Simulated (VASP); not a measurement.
Computed with LDA (Ceperley-Alder, Perdew-Zunger), VASP's LDA PAW potentials (set 64) (plane waves; VASP 6.6.1).

VASP ran on this input.

### KPOINTS
```
Automatic mesh
0
Gamma
  9 9 9
```

### POSCAR
```
GaP
1
    0.0000000000     2.6950243439     2.6950243439
    2.6950243439     0.0000000000     2.6950243439
    2.6950243439     2.6950243439     0.0000000000
Ga P
1 1
Direct
  0.0000000000   0.0000000000   0.0000000000
  0.2500000000   0.2500000000   0.2500000000
```

### INCAR
```
# general
SYSTEM    =  GaP
PREC      =  Accurate
ENCUT     =  400
LREAL     =  .FALSE.
LASPH     =  .TRUE.

# electronic loop
EDIFF     =  1E-8   # SCF stop (eV)
NELM      =  100
ALGO      =  Normal   # blocked Davidson
LMAXMIX   =  4   # l cut-off of mixed one-centre charges

# smearing
ISMEAR    =  0   # Gaussian
SIGMA     =  0.01   # width (eV)

# output
LWAVE     =  .FALSE.
LCHARG    =  .FALSE.

# other
LEPSILON  =  .TRUE.
```

POTCAR, in this order: Ga_d P (LDA.64 set). Program: vasp_std.

Output of the run:

OUTCAR:
```


 HEAD OF MICROSCOPIC STATIC DIELECTRIC TENSOR (INDEPENDENT PARTICLE, excluding Hartree and local field effects)
 ------------------------------------------------------
          11.806093    -0.000000     0.000000
           0.000000    11.806093     0.000000
           0.000000    -0.000000    11.806093
 ------------------------------------------------------

 MACROSCOPIC STATIC DIELECTRIC TENSOR (including local field effects in DFT)
 ------------------------------------------------------
          11.087191    -0.000000    -0.000000
          -0.000000    11.087191     0.000000
           0.000000    -0.000000    11.087191
 ------------------------------------------------------

 PIEZOELECTRIC TENSOR (including local field effects)  for field in x, y, z        (e  Angst)
          XX          YY          ZZ          XY          YZ          ZX
  --------------------------------------------------------------------------------
  x     0.00000     0.00000    -0.00000     0.00000    -1.89800     0.00000
  y    -0.00000     0.00000     0.00000     0.00000     0.00000    -1.89800
  z    -0.00000    -0.00000     0.00000    -1.89800     0.00000     0.00000

 PIEZOELECTRIC TENSOR (including local field effects)  for field in x, y, z        (C/m^2)
          XX          YY          ZZ          XY          YZ          ZX
  --------------------------------------------------------------------------------
  x     0.00000     0.00000    -0.00000     0.00000    -0.77676     0.00000
  y    -0.00000     0.00000     0.00000     0.00000     0.00000    -0.77676
  z    -0.00000    -0.00000     0.00000    -0.77676     0.00000     0.00000

 BORN EFFECTIVE CHARGES (including local field effects) (in |e|, cummulative output)
 ---------------------------------------------------------------------------------
 ion    1
    1     2.08950     0.00000     0.00000
    2     0.00000     2.08950     0.00000
    3    -0.00000     0.00000     2.08950
 ion    2
    1    -2.08950    -0.00000    -0.00000
    2     0.00000    -2.08950    -0.00000
    3     0.00000    -0.00000    -2.08950
```
(Selected blocks of OUTCAR.)

The dielectric response may not be converged in the k-mesh; for small gaps it tends to come out too large.

The compound is GaP in the zinc blende structure. It was relaxed first.
